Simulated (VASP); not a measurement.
Method: MS2 meta-GGA, VASP's PBE PAW potentials (set 64) (plane waves; VASP).

VASP ran on this input.

### KPOINTS
```
Automatic mesh
0
Gamma
8 8 8
0 0 0
```

INCAR:
```
ALGO=Normal
EDIFF=1E-7
ENCUT=520
ISIF=2
ISMEAR=1
LASPH=.TRUE.
LCHARG=.FALSE.
LMAXMIX=6
LMIXTAU=.TRUE.
LREAL=.FALSE.
LWAVE=.FALSE.
METAGGA=MS2
NELM=100
PREC=Accurate
SIGMA=0.1
SYSTEM=Cu3Au
```

### POSCAR
```
Cu3Au
7.4759240
  0.4999999907   0.0000000000   0.0000000000
  0.0000000000   0.4999999907   0.0000000000
  0.0000000000   0.0000000000   0.4999999907
Cu Au
3 1
Direct
  0.0000000000   0.5000000000   0.5000000000
  0.5000000000   0.0000000000   0.5000000000
  0.5000000000   0.5000000000   0.0000000000
  0.0000000000   0.0000000000   0.0000000000
```

POTCAR, in this order: Cu Au (PBE.64 set). Program: vasp_std.

### Question
What will the output report for the number of irreducible k-points (NKPTS), largest plane-wave count, number of space-group operations, FFT grid (NGX, NGY, NGZ)?

### Answer

```yaml
number of irreducible k-points (NKPTS): 35
largest_plane_wave_count: 1426
number_of_space_group_operations: 48
FFT grid (NGX, NGY, NGZ): 28 × 28 × 28
```

The compound is Cu3Au in the L1_2 structure. This cell is one point of a volume scan, at 1.03 of the reference volume.
